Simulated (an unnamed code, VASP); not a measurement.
# PtSe2 in two plane-wave programs

One calculation is typed for both programs; each brings its own data sets. How far apart do they land? Of the first pair: The structure shown is the start of the unnamed-code relaxation below; VASP solves that cell, so the two are compared at the walk's first step.

Method: plane waves, with VASP 6.6.1 beside it; r2SCAN with D3(BJ), in the unnamed code.

### Step 1. The starting structure

It takes space group P-3m1 (No. 164, trigonal). Conventional cell: a = 3.800 Å, b = 3.800 Å, c = 5.080 Å, α = 90.00°, β = 90.00°, γ = 120.00°. Se has 3 Pt at 2.55 Å nearest. Nearest to Pt lie 6 Se at 2.55 Å. Farther neighbours and most contacts between anions are not listed.

### Step 2. The unnamed code: relaxation, r2SCAN with D3(BJ)

The unnamed code runs on its default PAW (the set named soft_2) files.

The two programs are compared at the cell with which this relaxation starts, whose forces are those of its first step.

The input, input.yaml:

```yaml
crystal:
  lattice:
    - [3.8, 0.0, 0.0]
    - [-1.9, 3.2908965344, 0.0]
    - [0.0, 0.0, 5.08]
  atoms:
    - { symbol: Se, position: [0.3333333333, 0.6666666667, 0.0] }
    - { symbol: Pt, position: [0.0, 0.0, 0.2559055118] }
    - { symbol: Se, position: [0.6666666667, 0.3333333333, 0.5118110236] }
kpoints:
  mp_grid: { grid: [8, 8, 6] }
scf:
  occupations: { method: fixed }
  max_iter: 120
hamiltonian:
  xc: r2scan
  dispersion: d3bj
output: {}
relax:
  f_tol: 0.01
  max_steps: 40
  cell: { fix: [a, b, angles] }
```

Command:

```sh
dft run input.yaml --threads 4 --pin off --max-ram 10240MiB --backend cpu --events-out ev --progress --plain --runs-dir out
```

Numbers of over 12 decimals in the logs are rounded to 6 here.

Log:

```text
Warning: the engine holds no damping parameters fitted to this dispersion correction and functional, so the run takes those fitted to r2scan beside the three-body term, which d3bj leaves out (hamiltonian.dispersion, under Limitations)
Engine: dft, x86_64-unknown-linux-gnu
Pseudopotentials: kind: paw
Pseudopotential: Se, paw, valence charge 16, recommended cutoff 500 eV (meta_gga), Se.paw
Pseudopotential: Pt, paw, valence charge 18, recommended cutoff 500 eV (meta_gga), Pt.paw
Functional definition: r2SCAN
  parameter k0 = 0.174
  parameter k1 = 0.065
  parameter a1 = 4.9479
  exchange = r2scan_x(k0 = k0, k1 = k1, a1 = a1)
  correlation = r2scan_c
Crystal: 3 atoms, lattice volume = 63.527 Å³
Basis set: ecut = 500 eV, 1597 PW (Γ), exchange–correlation on 120×120×160 points (64 copies of the dense FFT grid, shifted against one another)
Bands: 30, of which v1, the nominal top of the filled ones, is band 25 counted from 1 (24 counted from 0)
Symmetry: 12 space group operations
Space group: P-3m1 (ITA 164), of the structure as read, at distance tolerance 4.0e-5 Å
k-points: 50 of 384
Non-local potential: Se, projectors of the file, l = 0: 2, l = 1: 2, l = 2: 3, l = 3: 1
Non-local potential: Pt, projectors of the file, l = 0: 3, l = 1: 2, l = 2: 2, l = 3: 1
PAW form: soft (Blöchl's): semilocal exchange-correlation on the pseudo side does not see the compensation charge
PAW frozen core: Se, regenerated for the run's functional (the file was generated under x = pbe(κ = 0.804, μ = 0.219515), c = pbe(β = 0.066725))
PAW frozen core: Pt, regenerated for the run's functional (the file was generated under x = pbe(κ = 0.804, μ = 0.219515), c = pbe(β = 0.066725))
PAW one-centre angular grid: Se, 590 points (default); XC on 160 Gauss nodes
PAW one-centre angular grid: Pt, 590 points (default); XC on 160 Gauss nodes
Initial density: superposition of atomic densities (neutral atoms: chi_scale 0, normalization atom), corrected by the library's trained network
Initial wavefunctions: pseudopotential atomic-orbital guess
Functional: x = r2scan, c = r2scan; τ floored in thin density (d = 2e-4 eV/Å³)
SCF iter   1: F=—  HF=-23494.955339 eV  |F-HF|=—  |Δ(HF+E_count)|=         —  Δρ=6.46e-3  dr2=1.07e-2  dr2_τ=5.23e-2  ethr=1.77e-3  ⟨swp⟩=4.1  Hψ=4936  notcnv=0  defer=145
preconditioner: auto → Resta (q_TF=auto, 2.622 Å⁻¹)  ε∞=5.4  [insulator: Δε(μ)=0.039 eV  Ē_g=10.449 eV  n_scr=22 (ndim 8)  ℏωp=21.9 eV  f_vac=0.038  ε∞_Penn≈5.4]
SCF iter   2: F=—  HF=-23494.985832 eV  |F-HF|=—  |Δ(HF+E_count)|=   3.05e-2  Δρ=4.05e-3  dr2=4.56e-3  dr2_τ=3.24e-4  ethr=2.15e-5  ⟨swp⟩=2.0  Hψ=3074  notcnv=0  defer=150
SCF iter   3: F=—  HF=-23494.986729 eV  |F-HF|=—  |Δ(HF+E_count)|=   8.97e-4  Δρ=1.01e-3  dr2=5.05e-4  dr2_τ=3.78e-5  ethr=9.13e-6  ⟨swp⟩=2.2  Hψ=1806  notcnv=0  defer=150
SCF iter   4: F=—  HF=-23494.986820 eV  |F-HF|=—  |Δ(HF+E_count)|=   9.03e-5  Δρ=2.57e-4  dr2=4.39e-5  dr2_τ=8.37e-6  ethr=1.01e-6  ⟨swp⟩=2.0  Hψ=2100  notcnv=0  defer=150
SCF iter   5: F=—  HF=-23494.986829 eV  |F-HF|=—  |Δ(HF+E_count)|=   9.59e-6  Δρ=1.50e-4  dr2=1.70e-5  dr2_τ=2.16e-6  ethr=8.77e-8  ⟨swp⟩=2.0  Hψ=1993  notcnv=0  defer=51
SCF iter   6: F=—  HF=-23494.986828 eV  |F-HF|=—  |Δ(HF+E_count)|=   1.17e-6  Δρ=3.13e-5  dr2=6.51e-7  dr2_τ=4.83e-8  ethr=3.40e-8  ⟨swp⟩=3.0  Hψ=2527  notcnv=0  defer=53
SCF iter   7: F=-23494.986828 eV  HF=-23494.986828 eV  |F-HF|=1.25e-9  |Δ(HF+E_count)|=   2.45e-7  Δρ=9.18e-6  dr2=4.70e-8  dr2_τ=4.78e-9  ethr=2.00e-10  ⟨swp⟩=4.1  Hψ=5457  notcnv=0
SCF 1 converged in 7 iterations: F = -23494.986828 eV  dr2 = 4.70e-8
  greatest PAW one-centre occupation: 1.000 electrons in one spin orbital (limit 2), on the Pt atom at site 1 (counted from 0), in its partial waves of l = 0
relax step   1: F+E_penalty+E_count = -23494.98682839 eV  Δ(F+E_penalty+E_count) = +0.000e0 eV  max|allowed force component| = 4.696e-1 eV/Å  Δτ_max = 0.0000 Å  P = -4.540 GPa  Ω = 63.527 Å³  fix = [a, b, alpha, beta, gamma]  reactions: a -5.365, b -5.365 GPa  (7 SCF iters, dr2 threshold 1.00e-7 eV, accepted)
[...]
relax step   3: F+E_penalty+E_count = -23495.00628454 eV  Δ(F+E_penalty+E_count) = -1.946e-2 eV  max|allowed force component| = 1.606e-2 eV/Å  Δτ_max = 0.0315 Å  P = -2.346 GPa  Ω = 63.108 Å³  energy of the carried Pulay correction = +5.813e-5 eV  fix = [a, b, alpha, beta, gamma]  reactions: a -3.445, b -3.445 GPa  (10 SCF iters, accepted)
[...]
relax step   4: F+E_penalty+E_count = -23495.00633766 eV  Δ(F+E_penalty+E_count) = -5.312e-5 eV  max|allowed force component| = 6.445e-4 eV/Å  Δτ_max = 0.0001 Å  P = -2.232 GPa  Ω = 63.023 Å³  energy of the carried Pulay correction = +6.988e-5 eV  fix = [a, b, alpha, beta, gamma]  reactions: a -3.341, b -3.341 GPa  (4 SCF iters, dr2 threshold 5.40e-8 eV, accepted)
[...]
relax step   5: F+E_penalty+E_count = -23495.00627796 eV  Δ(F+E_penalty+E_count) = +5.970e-5 eV  max|allowed force component| = 6.651e-4 eV/Å  Δτ_max = 0.0000 Å  P = -2.232 GPa  Ω = 63.023 Å³  fix = [a, b, alpha, beta, gamma]  reactions: a -3.341, b -3.341 GPa  stress off target by 1.57e-2 GPa on what of the cell is left free  SCF on the basis re-selected at this cell (its energy is not comparable with the rows above)  (6 SCF iters)
basis re-selected at this cell: Δ(F+E_penalty+E_count) = +5.970e-5 eV, ΔP = -0.000 GPa vs the last step (what re-selecting the basis moved, of the pressure what is left beyond the Pulay correction that the steps carried, after the strain that the cell walked since its last selection, with what the two solves' SCF thresholds leave and, on support functions, any second-order correction that the steps lacked; it is no m [...]
SCF converged after 6 iterations
Free energy (F): -23495.006278 eV
Harris-Foulkes:  -23495.006278 eV  (|F-HF|=0.00e0)
Internal energy: -23495.006278 eV  (E = F + TS)
E sigma→0 (E₀):  -23495.006278 eV
Fermi energy:    12.809088 eV
--- Per-component energies (eV) ---
  E_band       = -1035.216974
  E_kinetic    = 873.188150
  E_local      = -6875.628591  (includes V_loc(G=0)·N_el)
  E_nonlocal   = -987.578120
  E_hartree    = 3179.163263
  E_xc         = -446.359406
  E_vxc        = -548.784067  (∫ρ·V_xc dr)
  E_paw        = -13331.206920  (= ΣΔE_a)
  E_vpaw       = 113.260879  (= ΣTr[D̂ρ^β])
  E_aug_tail   = -0.000268  (compensation charges beyond the density's cutoff)
  E_vtau       = 31.998518  (kinetic-family band-sum trace: ∫τ·v_τ [+ j·A + Jᵃ·Aᵃ] dr)
  E_ewald      = -5902.175459
  E_disp       = -0.647891  (pairwise vdW)
  E_core_change = -3.761035  (= ΣΔE_core)
  E_smearing   = -0.000000  (= −TS)
  E_closure    = 0.000000  (closes the sum)
  Σ components = -23495.006278   (vs F -23495.006278, Δ=0.00e0)
--- Forces (eV/Å), atoms counted from 1 ---
  atom   1  Se    -0.00000000    -0.00000000    -0.00066507
  atom   2  Pt     0.00000000    -0.00000000     0.00000000
  atom   3  Se     0.00000000     0.00000000     0.00066507
  max |Σ_I F_I| component: 1.16e-18 eV/Å
--- Stress (GPa, compression-positive) ---
       -3.340588       0.000000       0.000000
        0.000000      -3.340588       0.000000
        0.000000       0.000000      -0.015661
  P = ⅓ Tr σ = -2.2323 GPa (-22.323 kbar)
--- Band table (eV; the first three rows and the last of 50) ---
  k-point 0: bands = [... 21 lower, 9.7961, 11.1946, 11.1946, 12.8091, 13.8030, 13.8030, 16.4012, 16.8200, ... 1 higher]
  k-point 1: bands = [... 21 lower, 9.7844, 11.0689, 11.0689, 12.1902, 14.0139, 14.0139, 16.6388, 17.4024, ... 1 higher]
  k-point 2: bands = [... 21 lower, 9.7056, 10.8472, 10.8472, 11.1145, 14.4324, 14.4324, 17.2441, 18.3828, ... 1 higher]
  k-point 49: bands = [... 21 lower, 8.5585, 8.6737, 9.8052, 9.8503, 14.2345, 14.4592, 18.6062, 19.5977, ... 1 higher]
--- Relaxed structure (4 steps of the walk, 3 accepted, 1 SCFs on fresh bases) ---
  F+E_penalty+E_count = -23495.00627796 eV   max|allowed force component| = 6.651e-4 eV/Å   (the final SCF, on the basis selected at the relaxed cell)
  cell:  # Å, volume = 63.0231 Å³
    - [3.800000, 0, 0]
    - [-1.900000, 3.290897, 0]
    - [0, 0, 5.039669]
  atoms:
    - { symbol: Se, position: [0.333333, 0.666667, 0.0061922] }
    - { symbol: Pt, position: [0, 0, 0.2559055118] }
    - { symbol: Se, position: [0.666667, 0.333333, 0.505619] }
```

Elapsed: 10 s, on 4 threads of Intel Xeon Platinum 8488C (Sapphire Rapids), shared host; peak memory 0.67 GiB.

The column dr2 measures how far the density is from self-consistency, as an energy; F and HF (Harris–Foulkes) agree once it is small.

### Step 3. VASP: single point, r2SCAN with D3(BJ), start cell, pair 1

The same cell, functional and mesh now go to VASP, with its own data sets.

Lines of VASP's logs that name or quote its potential files are left out.

The input, INCAR:

```
SYSTEM = PtSe2
PREC = Accurate
ENCUT = 440
EDIFF = 1E-06
NELM = 120
ISMEAR = 0
SIGMA = 0.01
LREAL = .FALSE.
ALGO = Normal
METAGGA = R2SCAN
IVDW = 12
VDW_S6 = 1
VDW_S8 = 0.78981345
VDW_A1 = 0.49484001
VDW_A2 = 5.73083694
LASPH = .TRUE.
NBANDS = 17
LORBIT = 11
LWAVE = .FALSE.
LCHARG = .FALSE.
ISIF = 2
GGA_COMPAT = .FALSE.
LMIXTAU = .TRUE.
KPAR = 2
```

The input, POSCAR:

```
PtSe2
1.0
    3.8000000000      0.0000000000      0.0000000000
   -1.9000000000      3.2908970000      0.0000000000
    0.0000000000      0.0000000000      5.0800000000
Se Pt
2 1
Direct
    0.3333332827      0.6666665654      0.0000000000
    0.6666667173      0.3333334346      0.5118110236
    0.0000000000      0.0000000000      0.2559055118
```

The input, KPOINTS:

```
Automatic mesh
0
Gamma
8 8 6
0 0 0
```

The projector-augmented-wave data sets are Se and Pt (PBE family, release 64).

Command:

```sh
mpirun -np 2 vasp_std
```

Log:

```text
[banner, memory and clock lines left out]
running    2 mpi-ranks, on    1 nodes
 distrk:  each k-point on    1 cores,    2 groups
 distr:  one band on    1 cores,    1 groups

 POSCAR found type information on POSCAR SePt
 POSCAR found :  2 types and       3 ions
|                                                                             |
|               ----> ADVICE to this user running VASP <----                  |
|                                                                             |
|     You enforced a specific xc type in the INCAR file but a different       |
|     [... a line on the potential file left out ...]
|     I HOPE YOU KNOW WHAT YOU ARE DOING!                                     |
|                                                                             |

 LDA part: xc-table for (None), standard interpolation
 POSCAR, INCAR and KPOINTS ok, starting setup
 FFT: planning ... GRIDC
 FFT: planning ... GRID_SOFT
 FFT: planning ... GRID
 WAVECAR not read
 entering main loop
       N       E                     dE             d eps       ncg     rms          rms(c)
DAV:   1     0.269430468535E+02    0.26943E+02   -0.94833E+03  1700   0.103E+03
DAV:   2    -0.835806004207E+02   -0.11052E+03   -0.10793E+03  2184   0.205E+02
DAV:   3    -0.875918685447E+02   -0.40113E+01   -0.39895E+01  2009   0.408E+01
DAV:   4    -0.876184288131E+02   -0.26560E-01   -0.26552E-01  2200   0.361E+00
DAV:   5    -0.876187393016E+02   -0.31049E-03   -0.31048E-03  2162   0.366E-01    0.119E+01
DAV:   6    -0.824512309222E+02    0.51675E+01   -0.82166E+00  1760   0.269E+01    0.923E+00
DAV:   7    -0.812364263621E+02    0.12148E+01   -0.14989E+00  1708   0.122E+01    0.422E+00
DAV:   8    -0.813571136062E+02   -0.12069E+00   -0.35405E-01  1764   0.401E+00    0.114E+00
DAV:   9    -0.814256958437E+02   -0.68582E-01   -0.82749E-02  1771   0.263E+00    0.258E-01
DAV:  10    -0.814278529859E+02   -0.21571E-02   -0.13045E-02  1971   0.882E-01    0.132E-01
DAV:  11    -0.814297219360E+02   -0.18690E-02   -0.27662E-03  1898   0.417E-01    0.821E-02
DAV:  12    -0.814298665295E+02   -0.14459E-03   -0.11822E-03  1791   0.327E-01    0.522E-02
DAV:  13    -0.814302401453E+02   -0.37362E-03   -0.30003E-04  1762   0.182E-01    0.129E-02
DAV:  14    -0.814302985207E+02   -0.58375E-04   -0.83978E-05  1808   0.631E-02    0.583E-03
DAV:  15    -0.814303154086E+02   -0.16888E-04   -0.91183E-06  1877   0.318E-02    0.340E-03
DAV:  16    -0.814303165230E+02   -0.11144E-05   -0.73095E-07  1257   0.792E-03    0.247E-03
DAV:  17    -0.814303173688E+02   -0.84586E-06   -0.18029E-07   896   0.337E-03
   1 F= -.82072715E+02 E0= -.82072661E+02  d E =-.107793E-03
```

[end of part 1 of 2]

[Lines on the potential files, build, host, timing and source positions are cut from VASP's logs without a mark.]

[Logs are printed without paths, hosts, clocks, repeated set-up lines and the standing remarks that a program may print on its own settings, such as how far it seeks lower states.]

[Hosts, paths, dates, database ids (printed as entryN), source tags and the programs' standing remarks are cut or masked in the printed files.]

[VASP runs that did not converge can be left out without a line of their own.]
